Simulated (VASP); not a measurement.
Level of theory: PBE0 hybrid, VASP's PBE PAW potentials (set 64) (plane waves; VASP).

VASP input:

**KPOINTS**
```
Regular mesh
0
gamma
  5 5 5
0.5 0.5 0.5
```

**INCAR**
```
! general
SYSTEM   = Na2S
PREC     = Accurate
ENCUT    = 300   ! plane-wave cut-off (eV)
LREAL    = .FALSE.
LASPH    = .TRUE.   ! aspherical one-centre terms
ISYM     = 3

! electronic loop
EDIFF    = 1E-03   ! SCF stop (eV)
NELM     = 100
ALGO     = Normal   ! blocked Davidson

! smearing
ISMEAR   = 0   ! Gaussian
SIGMA    = 0.01   ! width (eV)

! functional
GGA      = PE   ! PBE
LHFCALC  = .TRUE.
AEXX     = 0.25
HFRCUT   = -1
PRECFOCK = Fast

! ions
ISIF     = 2   ! forces and stress, cell fixed

! output
LWAVE    = .FALSE.
LCHARG   = .FALSE.
```

File POSCAR:
```
Na2S
1
    0.0000000000     3.2998420000     3.2998420000
    3.2998420000     0.0000000000     3.2998420000
    3.2998420000     3.2998420000     0.0000000000
Na S
2 1
Direct
  0.2500000000   0.2500000000   0.2500000000
  0.7500000000   0.7500000000   0.7500000000
  0.0000000000   0.0000000000   0.0000000000
```

POTCAR, in this order: Na_pv S (PBE.64 set). Program: vasp_std.

Output of the run:

File OUTCAR:
```
 ion  position               nearest neighbor table
   1  0.250  0.250  0.250-
   2  0.750  0.750  0.750-
   3  0.000  0.000  0.000-
  LATTYP: Found a face centered cubic cell.
 ALAT       =     6.5996840000
 Subroutine PRICEL returns:
 Original cell was already a primitive cell.
 Subroutine GETGRP returns: Found 48 space group operations
The static configuration has the point symmetry O_h .
The dynamic configuration has the point symmetry O_h .
 Subroutine INISYM returns: Found 48 space group operations
 Subroutine IBZKPT returns following result:
 Found     19 irreducible k-points:

 Following reciprocal coordinates:
            Coordinates               Weight
  0.100000  0.100000  0.100000      8.000000
  0.300000  0.100000  0.100000     24.000000
  0.500000  0.100000  0.100000     24.000000
 -0.300000  0.100000  0.100000     24.000000
 -0.100000  0.100000  0.100000     24.000000
  0.300000  0.300000  0.100000     24.000000
  0.500000  0.300000  0.100000     48.000000
 -0.300000  0.300000  0.100000     48.000000
 -0.100000  0.300000  0.100000     48.000000
  0.500000  0.500000  0.100000     24.000000
 -0.300000  0.500000  0.100000     48.000000
 -0.100000  0.500000  0.100000     24.000000
 -0.300000 -0.300000  0.100000     24.000000
  0.300000  0.300000  0.300000      8.000000
  0.500000  0.300000  0.300000     24.000000
 -0.300000  0.300000  0.300000     24.000000
  0.500000  0.500000  0.300000     24.000000
 -0.300000  0.500000  0.300000     24.000000
  0.500000  0.500000  0.500000      4.000000
 Subroutine IBZKPT_HF returns following result:
   k-points           NKPTS =     19   k-points in BZ     NKDIM =    500   number of bands    NBANDS=     14
   number of dos      NEDOS =    301   number of ions     NIONS =      3
   total plane-waves  NPLWV =  21952
...
```

**OSZICAR**
```
       N       E                     dE             d eps       ncg     rms          rms(c)
DAV:   1    -0.179343152524E+03   -0.17934E+03   -0.86355E+03   556   0.104E+03
DAV:   2    -0.294870052358E+03   -0.11553E+03   -0.11371E+03   598   0.299E+02
DAV:   3    -0.302488515620E+03   -0.76185E+01   -0.75964E+01   652   0.811E+01
DAV:   4    -0.302589465616E+03   -0.10095E+00   -0.10091E+00   634   0.102E+01
DAV:   5    -0.134503558564E+02    0.28914E+03   -0.18668E+00   604   0.177E+01    0.413E+00
DAV:   6    -0.123502643979E+02    0.11001E+01   -0.23389E+00   532   0.744E+00    0.365E+00
DAV:   7    -0.123679439749E+02   -0.17680E-01   -0.67844E-01   610   0.368E+00    0.330E+00
DAV:   8    -0.123856052159E+02   -0.17661E-01   -0.44948E-02   678   0.118E+00    0.212E+00
DAV:   9    -0.123799502695E+02    0.56549E-02   -0.44245E-03   610   0.503E-01    0.979E-01
DAV:  10    -0.123794090664E+02    0.54120E-03   -0.43864E-03   574   0.357E-01
   1 F= -.12379409E+02 E0= -.12379409E+02  d E =-.505965E-19
```

File OUTCAR:
```
------------------------ aborting loop because EDIFF is reached ----------------------------------------
  FORCE on cell =-STRESS in cart. coord.  units (eV):
  Direction    XX          YY          ZZ          XY          YZ          ZX
  --------------------------------------------------------------------------------------
  Total       -0.4357679     -0.4357679     -0.4357679      0.0000000      0.0000000     -0.0000000
  in kB       -9.7153028     -9.7153028     -9.7153028      0.0000000      0.0000000     -0.0000000
  external PRESSURE =      -9.7153028 kB  Pullay stress =       0.0000000 kB
  volume of cell :       71.86
      direct lattice vectors                 reciprocal lattice vectors
     0.000000000  3.299842000  3.299842000    -0.151522406  0.151522406  0.151522406
     3.299842000  0.000000000  3.299842000     0.151522406 -0.151522406  0.151522406
     3.299842000  3.299842000  0.000000000     0.151522406  0.151522406 -0.151522406
 POSITION                                       TOTAL-FORCE (eV/Angst)
 -----------------------------------------------------------------------------------
      1.64992      1.64992      1.64992         0.000000      0.000000      0.000000
      4.94976      4.94976      4.94976        -0.000000     -0.000000     -0.000000
      0.00000      0.00000      0.00000        -0.000000     -0.000000      0.000000
 -----------------------------------------------------------------------------------
    total drift:                               -0.000000     -0.000000      0.000010
  FREE ENERGIE OF THE ION-ELECTRON SYSTEM (eV)
  ---------------------------------------------------
  free  energy   TOTEN  =       -12.3794090664 eV

  energy  without entropy=      -12.3794090664  energy(sigma->0) =      -12.37940907

  exchange ACFDT corr.  =         0.00000000  see jH, gK, PRB 81, 115126
```
(Selected blocks of OUTCAR.)

### OUTCAR
```
 val. band max:       -1.0795523986   @ k =   0.1000   0.1000   0.1000

 cond. band min:       3.2579101878   @ k =   0.1000   0.1000   0.1000


 Fermi energy:        -1.0197104776

 k-point     1 :       0.1000    0.1000    0.1000
  band No.  band energies     occupation
      1     -25.6489      2.00000
      2     -25.6484      2.00000
      3     -25.6484      2.00000
      4     -25.6051      2.00000
      5     -25.6044      2.00000
      6     -25.6044      2.00000
      7     -12.2487      2.00000
      8      -1.3164      2.00000
      9      -1.0796      2.00000
     10      -1.0796      2.00000
     11       3.2579      0.00000
     12       8.3407      0.00000
     13       8.5725      0.00000
     14       8.5725      0.00000

 k-point     2 :       0.3000    0.1000    0.1000
  band No.  band energies     occupation
      1     -25.6524      2.00000
      2     -25.6407      2.00000
      3     -25.6388      2.00000
      4     -25.6171      2.00000
      5     -25.6146      2.00000
      6     -25.6023      2.00000
      7     -12.1451      2.00000
      8      -2.0507      2.00000
      9      -1.2837      2.00000
     10      -1.1092      2.00000
     11       4.4087      0.00000
     12       7.7796      0.00000
     13       8.1585      0.00000
     14       8.5477      0.00000

 k-point     3 :       0.5000    0.1000    0.1000
  band No.  band energies     occupation
      1     -25.6479      2.00000
      2     -25.6333      2.00000
      3     -25.6298      2.00000
      4     -25.6275      2.00000
      5     -25.6247      2.00000
      6     -25.6100      2.00000
      7     -12.0187      2.00000
      8      -2.7158      2.00000
      9      -1.3718      2.00000
     10      -1.2192      2.00000
     11       5.5663      0.00000
     12       6.7030      0.00000
     13       8.0098      0.00000
     14       8.0764      0.00000

 k-point     4 :      -0.3000    0.1000    0.1000
  band No.  band energies     occupation
...
```

At this cut-off the stress carries a Pulay error, which pulls relaxed volumes low.

The structure comes from a computed database's Na2S entry; how it stands against other phases isn't given here. The cell was not relaxed at this level. The run is one of a series of settings (EDIFF = 1E-03 against the base run), some of them coarse on purpose.
